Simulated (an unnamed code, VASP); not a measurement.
# InAs: VASP beside the unnamed code

Aim: how closely do two programs agree when they are given the same cell, functional and k mesh? The cell is taken from a series of runs on this material, whose earlier steps may have relaxed, scaled, displaced or heated it; both programs get it as it stands.

Calculated with the unnamed code; plane waves, with VASP 6.6.1 beside it; zone-centre phonons at PBE.

## 1. The structure

The cell holds 2 atoms: 1 In and 1 As. Cell: a = 4.361 Å, b = 4.459 Å, c = 25.000 Å, α = 90.0°, β = 90.0°, γ = 119.3°. Vacuum lies along c.

As a file:

```cif
data_structure
_symmetry_space_group_name_H-M 'P 1'
_symmetry_Int_Tables_number 1
_cell_length_a 4.3609
_cell_length_b 4.4593
_cell_length_c 25.0000
_cell_angle_alpha 90.000
_cell_angle_beta 90.000
_cell_angle_gamma 119.272
_cell_volume 424.08
loop_
_atom_site_label
_atom_site_type_symbol
_atom_site_fract_x
_atom_site_fract_y
_atom_site_fract_z
_atom_site_occupancy
In1 In 0.33501 0.67001 0.41243 1
As2 As 0.66499 0.32999 0.38757 1
```

## 2. VASP: zone-centre phonons, PBE

Second derivatives magnify differences that forces hide, and they need a tight electronic threshold.

Lines of VASP's logs that name or quote its potential files are left out.

File INCAR:

```
SYSTEM = InAs
PREC = Accurate
ENCUT = 500
EDIFF = 1E-08
NELM = 120
ISMEAR = 0
SIGMA = 0.01
LREAL = .FALSE.
ALGO = Normal
GGA = PE
NBANDS = 15
LORBIT = 11
LWAVE = .FALSE.
LCHARG = .FALSE.
ISIF = 2
IBRION = 8
LASPH = .TRUE.
GGA_COMPAT = .FALSE.
EFERMI = MIDGAP
NELMDL = -8
KPAR = 2
```

File POSCAR:

```
InAs
1.0
    4.3608525698      0.0000000000      0.0000000000
   -2.1804262849      3.8899073809      0.0000000000
    0.0000000000      0.0000000000     25.0000000000
In As
1 1
Direct
    0.3350053335      0.6700106670      0.4124269703
    0.6649946665      0.3299893330      0.3875730297
```

File KPOINTS:

```
Automatic mesh
0
Gamma
9 9 1
0 0 0
```

PAW data sets: In_d and As (PBE family, release 64).

Launch:

```sh
> mpirun -np 2 vasp_std
```

Numbers of over 12 decimals in the logs are rounded to 6 here.

Output:

```text
[banner, memory and clock lines left out]
running    2 mpi-ranks, on    1 nodes
 distrk:  each k-point on    1 cores,    2 groups
 distr:  one band on    1 cores,    1 groups

 POSCAR found type information on POSCAR InAs
 POSCAR found :  2 types and       2 ions
 LDA part: xc-table for (Slater+PW92), standard interpolation
 POSCAR, INCAR and KPOINTS ok, starting setup
 FFT: planning ... GRIDC
 FFT: planning ... GRID_SOFT
 FFT: planning ... GRID
 WAVECAR not read
 entering main loop
       N       E                     dE             d eps       ncg     rms          rms(c)
DAV:   1     0.102143781263E+03    0.10214E+03   -0.62567E+03   878   0.780E+02
DAV:   2     0.297642992983E+01   -0.99167E+02   -0.96649E+02   925   0.203E+02
DAV:   3    -0.699811765117E+01   -0.99745E+01   -0.99187E+01   962   0.717E+01
DAV:   4    -0.732161268069E+01   -0.32350E+00   -0.32317E+00   926   0.169E+01
DAV:   5    -0.733433037992E+01   -0.12718E-01   -0.12717E-01  1271   0.269E+00
DAV:   6    -0.733441083853E+01   -0.80459E-04   -0.80454E-04  1000   0.182E-01
DAV:   7    -0.733441479674E+01   -0.39582E-05   -0.39582E-05  1246   0.339E-02
DAV:   8    -0.733441486229E+01   -0.65551E-07   -0.65453E-07  1128   0.447E-03    0.395E+00
DAV:   9    -0.693727320257E+01    0.39714E+00   -0.85559E-01  1196   0.110E+01    0.215E+00
DAV:  10    -0.690915193121E+01    0.28121E-01   -0.23515E-01   995   0.300E+00    0.647E-01
DAV:  11    -0.690428167323E+01    0.48703E-02   -0.21432E-02  1051   0.148E+00    0.277E-01
DAV:  12    -0.690267090454E+01    0.16108E-02   -0.35031E-03  1065   0.400E-01    0.123E-01
DAV:  13    -0.690201311306E+01    0.65779E-03   -0.83022E-04  1044   0.208E-01    0.718E-02
DAV:  14    -0.690151595458E+01    0.49716E-03   -0.62002E-04   974   0.143E-01    0.381E-02
[...]
DAV:  23    -0.690255833283E+01   -0.49538E-05   -0.15272E-07   967   0.149E-03    0.302E-04
DAV:  24    -0.690255970051E+01   -0.13677E-05   -0.23008E-08   809   0.472E-04    0.138E-04
DAV:  25    -0.690256045902E+01   -0.75851E-06   -0.20230E-08   774   0.422E-04    0.143E-04
DAV:  26    -0.690256061882E+01   -0.15980E-06   -0.11096E-09   746   0.196E-04    0.397E-05
DAV:  27    -0.690256068950E+01   -0.70685E-07    0.33036E-11   725   0.129E-04    0.207E-05
DAV:  28    -0.690256072783E+01   -0.38325E-07    0.55754E-10   711   0.691E-05    0.236E-05
DAV:  29    -0.690256074109E+01   -0.13266E-07    0.98611E-10   725   0.664E-05    0.979E-06
DAV:  30    -0.690256074689E+01   -0.57926E-08    0.10618E-09   697   0.350E-05
   1 F= -.69025607E+01 E0= -.69025607E+01  d E =0.000000E+00
 Linear response reoptimize wavefunctions to high precision
DAV:   1    -0.690256074813E+01   -0.12446E-08    0.11339E-09   718   0.290E-05
DAV:   2    -0.690256074820E+01   -0.68212E-10    0.11454E-09   816   0.108E-05
DAV:   3    -0.690256074813E+01    0.68212E-10    0.11365E-09   760   0.654E-06
 Linear response DOF=           6
 Linear response progress:
  Degree of freedom:   1/  6
       N       E                     dE             d eps       ncg     rms          rms(c)
RMM:   1    -0.233734869879E+00   -0.23373E+00   -0.14478E-01  1662   0.455E+00
RMM:   2    -0.235932999839E+00   -0.21981E-02   -0.12381E-02  2116   0.100E+00    0.853E-02
RMM:   3    -0.235859323557E+00    0.73676E-04   -0.15485E-03  2288   0.312E-01    0.432E-02
RMM:   4    -0.235679592516E+00    0.17973E-03   -0.15831E-04  2415   0.108E-01    0.280E-02
RMM:   5    -0.235605716623E+00    0.73876E-04   -0.31972E-05  2316   0.430E-02    0.538E-03
RMM:   6    -0.235591047515E+00    0.14669E-04   -0.61792E-06  2506   0.177E-02    0.196E-03
RMM:   7    -0.235593709916E+00   -0.26624E-05   -0.71688E-07  2625   0.541E-03    0.172E-03
RMM:   8    -0.235593859313E+00   -0.14940E-06   -0.21245E-07  2390   0.253E-03    0.382E-04
RMM:   9    -0.235594679285E+00   -0.81997E-06    0.38165E-07  2657   0.113E-03    0.236E-04
RMM:  10    -0.235594288964E+00    0.39032E-06    0.29408E-07  2477   0.569E-04    0.151E-04
RMM:  11    -0.235594351759E+00   -0.62795E-07    0.55982E-07  2708   0.309E-04    0.120E-04
RMM:  12    -0.235594380878E+00   -0.29119E-07    0.25387E-07  2684   0.167E-04    0.105E-04
RMM:  13    -0.235594412520E+00   -0.31641E-07    0.16510E-07  2499   0.101E-04    0.403E-05
RMM:  14    -0.235594391599E+00    0.20920E-07    0.10960E-07  2582   0.632E-05    0.269E-05
RMM:  15    -0.235594384191E+00    0.74080E-08    0.61101E-08  2578   0.444E-05    0.199E-05
 first order change of Fermi-energy  -0.87303E-04
 force on displaced ion       1 direction 1 :  -7.554   0.013   0.005
 Linear response progress:
  Degree of freedom:   2/  6
       N       E                     dE             d eps       ncg     rms          rms(c)
RMM:   1    -0.234163515633E+00   -0.23416E+00   -0.14961E-01  1013   0.451E+00
RMM:   2    -0.236256918605E+00   -0.20934E-02   -0.12632E-02  1293   0.101E+00    0.867E-02
RMM:   3    -0.236191537974E+00    0.65381E-04   -0.15545E-03  1378   0.311E-01    0.440E-02
RMM:   4    -0.236012333490E+00    0.17920E-03   -0.16674E-04  1466   0.111E-01    0.288E-02
RMM:   5    -0.235944611951E+00    0.67722E-04   -0.32357E-05  1418   0.429E-02    0.432E-03
RMM:   6    -0.235932348774E+00    0.12263E-04   -0.69249E-06  1538   0.170E-02    0.221E-03
RMM:   7    -0.235933011939E+00   -0.66316E-06   -0.10758E-06  1581   0.520E-03    0.209E-03
[...]
RMM:   1    -0.245208205988E+00   -0.24521E+00   -0.87692E-02   988   0.529E+00
RMM:   2    -0.249083258299E+00   -0.38751E-02   -0.13654E-02  1266   0.915E-01    0.820E-02
RMM:   3    -0.248969316540E+00    0.11394E-03   -0.12468E-03  1394   0.282E-01    0.276E-02
RMM:   4    -0.248801468444E+00    0.16785E-03   -0.92875E-05  1494   0.809E-02    0.206E-02
RMM:   5    -0.248688337390E+00    0.11313E-03   -0.16109E-05  1400   0.330E-02    0.457E-03
RMM:   6    -0.248664281842E+00    0.24056E-04   -0.35346E-06  1575   0.148E-02    0.240E-03
RMM:   7    -0.248669482456E+00   -0.52006E-05   -0.44501E-07  1555   0.509E-03    0.222E-03
RMM:   8    -0.248683760099E+00   -0.14278E-04   -0.34114E-07  1411   0.297E-03    0.762E-04
RMM:   9    -0.248694432231E+00   -0.10672E-04   -0.32212E-07  1439   0.233E-03    0.961E-04
RMM:  10    -0.248694059069E+00    0.37316E-06   -0.25370E-07  1424   0.170E-03    0.840E-04
RMM:  11    -0.248695072510E+00   -0.10134E-05   -0.15935E-07  1401   0.126E-03    0.866E-04
 first order change of Fermi-energy   0.11090E+01
 force on displaced ion       1 direction 3 :  -0.000  -0.068  -2.225
 Linear response progress:
  Degree of freedom:   4/  6
       N       E                     dE             d eps       ncg     rms          rms(c)
RMM:   1    -0.480479734998E-01   -0.48048E-01    0.51376E-02  2491   0.149E+00
RMM:   2    -0.436570618148E-01    0.43909E-02    0.21218E-03  2088   0.610E-01    0.106E-01
RMM:   3    -0.446061287184E-01   -0.94907E-03   -0.15769E-03  2230   0.221E-01    0.481E-02
RMM:   4    -0.448051374823E-01   -0.19901E-03   -0.14074E-04  2264   0.758E-02    0.145E-02
RMM:   5    -0.448545444505E-01   -0.49407E-04   -0.17867E-05  2425   0.292E-02    0.671E-03
RMM:   6    -0.448438942410E-01    0.10650E-04   -0.28143E-06  2350   0.108E-02    0.123E-03
RMM:   7    -0.448522007172E-01   -0.83065E-05   -0.41949E-07  2552   0.355E-03    0.103E-03
RMM:   8    -0.448539555777E-01   -0.17549E-05   -0.56998E-08  2528   0.154E-03    0.777E-04
RMM:   9    -0.448560856902E-01   -0.21301E-05    0.21358E-07  2172   0.101E-03    0.249E-04
RMM:  10    -0.448562270489E-01   -0.14136E-06   -0.68740E-08  2609   0.428E-04    0.528E-05
RMM:  11    -0.448562822277E-01   -0.55179E-07   -0.11700E-07  2516   0.198E-04    0.258E-05
RMM:  12    -0.448563781204E-01   -0.95893E-07    0.77702E-09  2566   0.757E-05    0.152E-05
RMM:  13    -0.448564505825E-01   -0.72462E-07   -0.13132E-08  2553   0.336E-05    0.783E-06
RMM:  14    -0.448564493291E-01    0.12534E-08    0.16089E-08  2489   0.196E-05    0.287E-06
 first order change of Fermi-energy  -0.42627E-03
 force on displaced ion       2 direction 1 :  -7.555   0.004  -0.001
 Linear response progress:
  Degree of freedom:   5/  6
       N       E                     dE             d eps       ncg     rms          rms(c)
RMM:   1    -0.482350311081E-01   -0.48235E-01    0.53872E-02  1500   0.151E+00
RMM:   2    -0.439457282976E-01    0.42893E-02    0.17771E-03  1271   0.607E-01    0.108E-01
RMM:   3    -0.448610758847E-01   -0.91535E-03   -0.16017E-03  1357   0.220E-01    0.493E-02
RMM:   4    -0.450634632792E-01   -0.20239E-03   -0.16158E-04  1375   0.794E-02    0.144E-02
RMM:   5    -0.451047783675E-01   -0.41315E-04   -0.19524E-05  1477   0.300E-02    0.723E-03
RMM:   6    -0.450930818750E-01    0.11696E-04   -0.43611E-06  1414   0.114E-02    0.120E-03
RMM:   7    -0.451013880407E-01   -0.83062E-05   -0.42453E-07  1552   0.380E-03    0.986E-04
RMM:   8    -0.451040502283E-01   -0.26622E-05   -0.58613E-08  1530   0.168E-03    0.579E-04
RMM:   9    -0.451051992059E-01   -0.11490E-05   -0.16740E-07  1354   0.843E-04    0.901E-05
RMM:  10    -0.451055690391E-01   -0.36983E-06    0.19341E-08  1681   0.390E-04    0.837E-05
RMM:  11    -0.451055935938E-01   -0.24555E-07   -0.22654E-08  1576   0.134E-04    0.571E-05
RMM:  12    -0.451057284217E-01   -0.13483E-06    0.55728E-09  1426   0.672E-05    0.224E-05
RMM:  13    -0.451057591916E-01   -0.30770E-07    0.30384E-09  1573   0.309E-05    0.202E-05
RMM:  14    -0.451057443348E-01    0.14857E-07    0.72826E-09  1476   0.181E-05    0.778E-06
RMM:  15    -0.451057416673E-01    0.26675E-08   -0.34460E-09  1484   0.114E-05    0.451E-06
 first order change of Fermi-energy   0.38439E-02
 force on displaced ion       2 direction 2 :   0.000  -7.398  -0.071
 Linear response progress:
  Degree of freedom:   6/  6
       N       E                     dE             d eps       ncg     rms          rms(c)
RMM:   1    -0.593699297019E-01   -0.59370E-01    0.69160E-02  1497   0.113E+00
RMM:   2    -0.586197945771E-01    0.75014E-03    0.44151E-04  1242   0.333E-01    0.590E-02
RMM:   3    -0.588666528575E-01   -0.24686E-03   -0.78456E-04  1429   0.145E-01    0.260E-02
RMM:   4    -0.588857294461E-01   -0.19077E-04   -0.60907E-05  1524   0.512E-02    0.133E-02
RMM:   5    -0.588778711459E-01    0.78583E-05   -0.10171E-05  1506   0.200E-02    0.608E-03
RMM:   6    -0.588665956579E-01    0.11275E-04   -0.28139E-06  1429   0.101E-02    0.177E-03
RMM:   7    -0.588652857729E-01    0.13099E-05   -0.60043E-07  1521   0.433E-03    0.161E-03
RMM:   8    -0.588646059771E-01    0.67980E-06   -0.14245E-07  1472   0.166E-03    0.147E-03
RMM:   9    -0.588638252272E-01    0.78075E-06   -0.10886E-07  1393   0.128E-03    0.561E-04
RMM:  10    -0.588631979632E-01    0.62726E-06   -0.20283E-07  1472   0.159E-03    0.740E-04
RMM:  11    -0.588640456467E-01   -0.84768E-06   -0.50035E-08  1433   0.851E-04    0.644E-04
RMM:  12    -0.588639733022E-01    0.72345E-07   -0.82862E-08  1422   0.827E-04    0.108E-03
RMM:  13    -0.588639952318E-01   -0.21930E-07   -0.14319E-08  1429   0.377E-04    0.692E-04
RMM:  14    -0.588639595974E-01    0.35634E-07   -0.15853E-08  1428   0.330E-04    0.394E-04
RMM:  15    -0.588640779334E-01   -0.11834E-06   -0.96362E-09  1574   0.245E-04    0.620E-04
RMM:  16    -0.588642768351E-01   -0.19890E-06   -0.47994E-09  1433   0.190E-04    0.839E-05
RMM:  17    -0.588643153811E-01   -0.38546E-07    0.30506E-08  1581   0.978E-05    0.258E-04
RMM:  18    -0.588642786136E-01    0.36767E-07    0.55309E-09  1439   0.894E-05    0.845E-06
RMM:  19    -0.588643022206E-01   -0.23607E-07    0.65459E-09  1574   0.539E-05    0.348E-05
RMM:  20    -0.588643175304E-01   -0.15310E-07   -0.18027E-08  1564   0.289E-05    0.769E-06
RMM:  21    -0.588643146968E-01    0.28335E-08    0.27502E-09  1535   0.218E-05    0.148E-05
 first order change of Fermi-energy  -0.11348E+01
 force on displaced ion       2 direction 3 :  -0.000  -0.063  -2.213
 Linear response finished
```

Hardware: 2 MPI ranks of AMD EPYC 7R43 (Zen 3), shared host.

From OUTCAR (step 2):

```text
ion  position               nearest neighbor table
   1  0.335  0.670  0.412-   2 2.62   2 2.62   2 2.64
   2  0.665  0.330  0.388-   1 2.62   1 2.62   1 2.64

  LATTYP: Found a base centered orthorhombic cell.
 ALAT       =     4.3608525698
 B/A-ratio  =     1.7840123318
 C/A-ratio  =     5.7328239375

 Subroutine GETGRP returns: Found  2 space group operations
 (whereof  2 operations were pure point group operations)

The static configuration has the point symmetry C_1h.

 Found     25 irreducible k-points:

   k-points           NKPTS =     25   k-points in BZ     NKDIM =     25   number of bands    NBANDS=     15

   dimension x,y,z NGX =    32 NGY =   36 NGZ =  192
   dimension x,y,z NGXF=    64 NGYF=   72 NGZF=  384

   ENCUT  =  500.0 eV  36.75 Ry    6.06 a.u.   7.95  8.13 45.58*2*pi/ulx,y,z

   NELECT =      18.0000    total number of electrons

 k-points in reciprocal lattice and weights: Automatic mesh
   0.00000000  0.00000000  0.00000000       0.012
   0.11111111  0.00000000  0.00000000       0.049
   0.22222222  0.00000000  0.00000000       0.049
   0.33333333  0.00000000  0.00000000       0.049
   0.44444444  0.00000000  0.00000000       0.049
   0.00000000  0.11111111  0.00000000       0.025
   0.11111111  0.11111111  0.00000000       0.049
   0.22222222  0.11111111  0.00000000       0.049
   0.33333333  0.11111111  0.00000000       0.049
[...]
0.00000000  0.44444444  0.00000000       0.025
   0.11111111  0.44444444  0.00000000       0.025

 average (electrostatic) potential at core
       1-104.6163       2 -57.4725

  Total       -0.4083864     -1.1234232     -0.0084511      0.0000000      0.0000802      0.0000000
  in kB       -1.5428766     -4.2442729     -0.0319281      0.0000000      0.0003029      0.0000000
  external PRESSURE =      -1.9396925 kB  Pullay stress =       0.0000000 kB

  energy-cutoff  :      500.00
  volume of cell :      424.08
      direct lattice vectors                 reciprocal lattice vectors
     4.360852570  0.000000000  0.000000000     0.229312957  0.128537765  0.000000000
    -2.180426285  3.889907381  0.000000000     0.000000000  0.257075530  0.000000000
     0.000000000  0.000000000 25.000000000     0.000000000  0.000000000  0.040000000

 POSITION                                       TOTAL-FORCE (eV/Angst)
 -----------------------------------------------------------------------------------
      0.00000      2.60628     10.31067         0.000000     -0.000004      0.007599
      2.18043      1.28363      9.68933        -0.000000      0.000004     -0.007599
 -----------------------------------------------------------------------------------
    total drift:                                0.000018      0.000279      0.000260

 Eigenvectors and eigenvalues of the dynamical matrix
 ----------------------------------------------------

   1 f  =    6.381623 THz    40.096921 2PiTHz  212.868039 cm-1    26.392261 meV
             X         Y         Z           dx          dy          dz
      0.000000  2.606279 10.310674     0.628352    0.000000    0.000000
      2.180426  1.283628  9.689326    -0.777929   -0.000000   -0.000000

   2 f  =    6.316344 THz    39.686762 2PiTHz  210.690567 cm-1    26.122289 meV
             X         Y         Z           dx          dy          dz
      0.000000  2.606279 10.310674     0.000000   -0.628454   -0.008387
      2.180426  1.283628  9.689326    -0.000000    0.777736    0.010104

   3 f  =    3.456838 THz    21.719955 2PiTHz  115.307712 cm-1    14.296328 meV
             X         Y         Z           dx          dy          dz
      0.000000  2.606279 10.310674     0.000000   -0.008166    0.629316
      2.180426  1.283628  9.689326     0.000000    0.010283   -0.777039

   4 f/i=    0.000238 THz     0.001493 2PiTHz    0.007927 cm-1     0.000983 meV
             X         Y         Z           dx          dy          dz
      0.000000  2.606279 10.310674     0.777929   -0.000000    0.000000
      2.180426  1.283628  9.689326     0.628352   -0.000000    0.000000

   5 f/i=    0.000903 THz     0.005671 2PiTHz    0.030105 cm-1     0.003733 meV
             X         Y         Z           dx          dy          dz
      0.000000  2.606279 10.310674    -0.000000   -0.770060    0.109549
      2.180426  1.283628  9.689326    -0.000000   -0.622221    0.088581

   6 f/i=    0.004577 THz     0.028759 2PiTHz    0.152679 cm-1     0.018930 meV
             X         Y         Z           dx          dy          dz
      0.000000  2.606279 10.310674    -0.000000   -0.109480   -0.769344
      2.180426  1.283628  9.689326    -0.000000   -0.088667   -0.623107

 ELASTIC MODULI CONTR FROM IONIC RELAXATION (kBar)
 Direction    XX          YY          ZZ          XY          YZ          ZX
 --------------------------------------------------------------------------------
 XX         -32.0017     10.3437     -5.4687      0.0000    -13.0449      0.0000
 YY          10.3437    -24.5618     -4.6873     -0.0000     10.8792     -0.0000
 ZZ          -5.4687     -4.6873     -2.8982      0.0000     -0.2023      0.0000
 XY           0.0000     -0.0000      0.0000    -20.7377      0.0000    -15.9185
 YZ         -13.0449     10.8792     -0.2023      0.0000     -7.4097      0.0000
 ZX           0.0000     -0.0000      0.0000    -15.9185      0.0000    -12.2192
 --------------------------------------------------------------------------------
```

[end of part 1 of 2]

[Lines on the potential files, build, host, timing and source positions are cut from VASP's logs without a mark.]

[Logs are printed without paths, hosts, clocks, repeated set-up lines and the standing remarks that a program may print on its own settings, such as how far it seeks lower states.]

[Hosts, paths, dates, database ids (printed as entryN), source tags and the programs' standing remarks are cut or masked in the printed files.]
